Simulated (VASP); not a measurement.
These are PBE GGA, VASP's PBE PAW potentials (set 64) (plane waves; VASP) values and carry that method's errors.

VASP ran on this input.

**POSCAR**
```
C(110) slab
1
    3.5732455379     0.0000000000     0.0000000000
    0.0000000000     2.5266662624     0.0000000000
    0.0000000000     0.0000000000    30.1862603991
C
24
Direct
  0.1552731469   0.0000000000   0.7250467733
  0.3447268531   0.5000000000   0.7250467733
  0.6341893912   0.5000000000   0.6900732003
  0.8658106088   0.0000000000   0.6900732003
  0.1261092553   0.0000000000   0.6469649878
  0.3738907447   0.5000000000   0.6469649878
  0.6250846394   0.5000000000   0.6051918254
  0.8749153606   0.0000000000   0.6051918254
  0.1249733759   0.0000000000   0.5631381170
  0.3750266241   0.5000000000   0.5631381170
  0.6247860998   0.5000000000   0.5210848929
  0.8752139002   0.0000000000   0.5210848929
  0.1247860998   1.0000000000   0.4789151071
  0.3752139002   0.5000000000   0.4789151071
  0.6249733759   0.5000000000   0.4368618830
  0.8750266241   0.0000000000   0.4368618830
  0.1250846394   0.0000000000   0.3948081746
  0.3749153606   0.5000000000   0.3948081746
  0.6261092553   0.5000000000   0.3530350122
  0.8738907447   0.0000000000   0.3530350122
  0.1341893912   0.0000000000   0.3099267997
  0.3658106088   0.5000000000   0.3099267997
  0.6552731469   0.5000000000   0.2749532267
  0.8447268531   0.0000000000   0.2749532267
```

**KPOINTS**
```
Automatic mesh
0
Gamma
8 11 1
0 0 0
```

**INCAR**
```
SYSTEM = C(110) slab
PREC = Normal; ENCUT = 450; LREAL = Auto
LASPH = .True.
EDIFF = 1E-6; NELM = 100; NELMIN = 4
ALGO = Normal
ISMEAR = 1; SIGMA = 0.1
GGA = PE
LWAVE = .False.; LCHARG = .False.; LORBIT = 11
LVHAR = .True.
DIPOL = 0.5 0.5 0.5
LDIPOL = .True.; IDIPOL = 3
```

POTCAR, in this order: C (PBE.64 set). Program: vasp_std. Read from the step before: WAVECAR.

The resulting files:

### OSZICAR
```
       N       E                     dE             d eps       ncg     rms          rms(c)
DAV:   1    -0.212457760895E+03   -0.21246E+03   -0.85544E-06  4542   0.248E-02    0.231E-03
DAV:   2    -0.212457760694E+03    0.20046E-06   -0.57621E-06  4295   0.148E-02    0.274E-03
DAV:   3    -0.212457760617E+03    0.77756E-07   -0.44011E-07  2936   0.456E-03    0.222E-03
DAV:   4    -0.212457760547E+03    0.69200E-07   -0.30918E-07  2733   0.478E-03
   1 F= -.21245776E+03 E0= -.21245734E+03  d E =-.125038E-02
```

**OUTCAR**
```
------------------------ aborting loop because EDIFF is reached ----------------------------------------
  FORCE on cell =-STRESS in cart. coord.  units (eV):
  Direction    XX          YY          ZZ          XY          YZ          ZX
  --------------------------------------------------------------------------------------
  Total       15.9464950     -4.6921989     -2.9924852      0.0000000      0.0000000      0.0000000
  in kB       93.7466524    -27.5846160    -17.5922966      0.0000000      0.0000000      0.0000000
  external PRESSURE =      16.1899133 kB  Pullay stress =       0.0000000 kB
  volume of cell :      272.53
      direct lattice vectors                 reciprocal lattice vectors
     3.573245538  0.000000000  0.000000000     0.279857622  0.000000000  0.000000000
     0.000000000  2.526666262  0.000000000     0.000000000  0.395778427  0.000000000
     0.000000000  0.000000000 30.186260399     0.000000000  0.000000000  0.033127654
 POSITION                                       TOTAL-FORCE (eV/Angst)
 -----------------------------------------------------------------------------------
      0.55483      0.00000     21.88645        -0.065185     -0.000000      0.038803
      1.23179      1.26333     21.88645         0.065185      0.000000      0.038803
      2.26611      1.26333     20.83073         0.182273     -0.000000     -0.084900
      3.09375      0.00000     20.83073        -0.182273     -0.000000     -0.084900
      0.45062      0.00000     19.52945        -0.061533     -0.000000     -0.023074
      1.33600      1.26333     19.52945         0.061533      0.000000     -0.023074
      2.23358      1.26333     18.26848         0.069741     -0.000000     -0.020728
      3.12629      0.00000     18.26848        -0.069741     -0.000000     -0.020728
      0.44656      0.00000     16.99903         0.024462     -0.000000     -0.056946
      1.34006      1.26333     16.99903        -0.024462     -0.000000     -0.056946
      2.23251      1.26333     15.72960         0.030345     -0.000000     -0.044005
      3.12735      0.00000     15.72960        -0.030345     -0.000000     -0.044005
      0.44589      0.00000     14.45666         0.030345     -0.000000      0.044005
      1.34073      1.26333     14.45666        -0.030345     -0.000000      0.044005
      2.23318      1.26333     13.18723         0.024462      0.000000      0.056946
      3.12668      0.00000     13.18723        -0.024462     -0.000000      0.056946
      0.44696      0.00000     11.91778         0.069741     -0.000000      0.020728
      1.33966      1.26333     11.91778        -0.069741     -0.000000      0.020728
      2.23724      1.26333     10.65681        -0.061533     -0.000000      0.023074
      3.12263      0.00000     10.65681         0.061533     -0.000000      0.023074
      0.47949      0.00000      9.35553         0.182273     -0.000000      0.084900
      1.30713      1.26333      9.35553        -0.182273     -0.000000      0.084900
      2.34145      1.26333      8.29981        -0.065185     -0.000000     -0.038803
      3.01842      0.00000      8.29981         0.065185     -0.000000     -0.038803
 -----------------------------------------------------------------------------------
    total drift:                               -0.000000      0.000000      0.000000
  FREE ENERGIE OF THE ION-ELECTRON SYSTEM (eV)
  ---------------------------------------------------
  free  energy   TOTEN  =      -212.4577605474 eV

  energy  without entropy=     -212.4565101625  energy(sigma->0) =     -212.45734375

 total charge

# of ion       s       p       d       tot
------------------------------------------
    1        0.857   1.757   0.000   2.613
    2        0.857   1.757   0.000   2.613
    3        0.842   1.758   0.000   2.600
    4        0.842   1.758   0.000   2.600
    5        0.833   1.722   0.000   2.555
    6        0.833   1.722   0.000   2.555
    7        0.830   1.736   0.000   2.566
    8        0.830   1.736   0.000   2.566
    9        0.830   1.737   0.000   2.567
   10        0.830   1.737   0.000   2.567
   11        0.829   1.736   0.000   2.565
   12        0.829   1.736   0.000   2.565
   13        0.829   1.736   0.000   2.565
   14        0.829   1.736   0.000   2.565
   15        0.830   1.737   0.000   2.567
   16        0.830   1.737   0.000   2.567
   17        0.830   1.736   0.000   2.566
   18        0.830   1.736   0.000   2.566
   19        0.833   1.722   0.000   2.555
   20        0.833   1.722   0.000   2.555
   21        0.842   1.758   0.000   2.600
   22        0.842   1.758   0.000   2.600
   23        0.857   1.757   0.000   2.613
   24        0.857   1.757   0.000   2.613
--------------------------------------------------
tot         20.083  41.783   0.000  61.866
```
(Selected blocks of OUTCAR.)

File OUTCAR:
```
 val. band max:        2.5607388011   @ k =   0.5000   0.4545   0.0000

 cond. band min:       2.5832024058   @ k =   0.0000   0.4545   0.0000


 Fermi energy:         2.5622959054

 k-point     1 :       0.0000    0.0000    0.0000
  band No.  band energies     occupation
      1     -19.5919      2.00000
      2     -19.2551      2.00000
      3     -18.7212      2.00000
      4     -17.9811      2.00000
      5     -16.9561      2.00000
      6     -15.6517      2.00000
      7     -14.1570      2.00000
      8     -12.7003      2.00000
      9     -11.5569      2.00000
     10     -11.0408      2.00000
     11     -10.9477      2.00000
     12     -10.9025      2.00000
     13     -10.8934      2.00000
     14     -10.5694      2.00000
     15     -10.0846      2.00000
     16      -9.4363      2.00000
     17      -8.4959      2.00000
     18      -7.3989      2.00000
     19      -7.2546      2.00000
     20      -7.2264      2.00000
     21      -6.5599      2.00000
     22      -6.1272      2.00000
     23      -5.6614      2.00000
     24      -5.4399      2.00000
     25      -4.7994      2.00000
     26      -4.5938      2.00000
     27      -4.4948      2.00000
     28      -4.1575      2.00000
     29      -4.0607      2.00000
     30      -3.9582      2.00000
     31      -3.6436      2.00000
     32      -3.6074      2.00000
     33      -2.8465      2.00000
     34      -2.4505      2.00000
     35      -2.2387      2.00000
     36      -1.9686      2.00000
     37      -1.0953      2.00000
     38      -0.9655      2.00000
     39      -0.6065      2.00000
     40      -0.3774      2.00000
     41       0.2062      2.00000
     42       0.5464      2.00000
     43       0.7427      2.00000
     44       0.8371      2.00000
     45       1.2087      2.00000
     46       1.5149      2.00000
     47       2.1318      2.00000
     48       2.3361      2.00626
     49       5.1501      0.00000
     50       5.3072      0.00000
     51       6.5362      0.00000
...
```

The run did not end as a converged relaxation.  At this cut-off the stress carries a Pulay error, which pulls relaxed volumes low.

The cell is a thin slab with vacuum, built from C (diamond): (110) face.
